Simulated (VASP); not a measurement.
Computed with PBE GGA, VASP's PBE PAW potentials (set 64) (plane waves; VASP).

A VASP calculation is set up with these files.

**KPOINTS**
```
kpoints
0
Gamma
 4 6 1
0 0 0
```

POSCAR:
```
AlN(100) slab
1
    5.0117898928     0.0000000000     0.0000000000
    0.0000000000     3.1302263550     0.0000000000
    0.0000000000     0.0000000000    25.9409769158
Al N
8 8
Direct
  0.0000000000   0.0000000000   0.6741680000
  0.5000000000   0.5000000000   0.6393350000
  0.0000000000   0.5000000000   0.5696670000
  0.5000000000   0.0000000000   0.5348340000
  0.0000000000   0.0000000000   0.4651660000
  0.5000000000   0.5000000000   0.4303330000
  0.0000000000   0.5000000000   0.3606650000
  0.5000000000   0.0000000000   0.3258320000
  0.3820000000   0.0000000000   0.6741680000
  0.8820000000   0.5000000000   0.6393350000
  0.3820000000   0.5000000000   0.5696670000
  0.8820000000   0.0000000000   0.5348340000
  0.3820000000   0.0000000000   0.4651660000
  0.8820000000   0.5000000000   0.4303330000
  0.3820000000   0.5000000000   0.3606650000
  0.8820000000   0.0000000000   0.3258320000
```

### INCAR
```
# general
SYSTEM = AlN(100) slab
PREC   = Normal
ENCUT  = 450   # plane-wave cut-off (eV)
LREAL  = .FALSE.
LASPH  = .TRUE.

# electronic loop
EDIFF  = 1E-5
NELM   = 100   # most electronic steps
NELMIN = 4
ALGO   = Normal

# smearing
ISMEAR = 0   # Gaussian
SIGMA  = 0.05   # width (eV)

# functional
GGA    = PE

# ions
IBRION = 2
NSW    = 50   # most ionic steps
ISIF   = 2   # forces and stress, cell fixed
EDIFFG = -0.03

# output
LWAVE  = .TRUE.
LCHARG = .FALSE.

# other
LDIPOL = .TRUE.
IDIPOL = 3
DIPOL  = 0.5 0.5 0.5
```

POTCAR, in this order: Al N (PBE.64 set). Program: vasp_std.

Only the ions relax; the cell is held fixed, so a Pulay error in the stress doesn't change the geometry.

Task: Predict the energy per atom (σ→0).

Result: 
```
Item                           Result
---------------------  --------------
energy per atom (σ→0)  -7.185 eV/atom
```

OSZICAR:
```
...
  17 F= -.11496288E+03 E0= -.11496288E+03  d E =-.101841E-02
       N       E                     dE             d eps       ncg     rms          rms(c)
DAV:   1    -0.114963126314E+03   -0.24145E-03   -0.30374E-01   984   0.283E+00    0.919E-02
DAV:   2    -0.114963575493E+03   -0.44918E-03   -0.55900E-03  1131   0.328E-01    0.586E-02
DAV:   3    -0.114963505890E+03    0.69602E-04   -0.13312E-04  1167   0.754E-02    0.376E-02
DAV:   4    -0.114963476140E+03    0.29750E-04   -0.18086E-04  1156   0.821E-02    0.137E-02
DAV:   5    -0.114963481147E+03   -0.50074E-05   -0.52855E-05  1036   0.386E-02
  18 F= -.11496348E+03 E0= -.11496348E+03  d E =-.596762E-03
```

The cell is a thin slab with vacuum, built from AlN (wurtzite): (100) face.
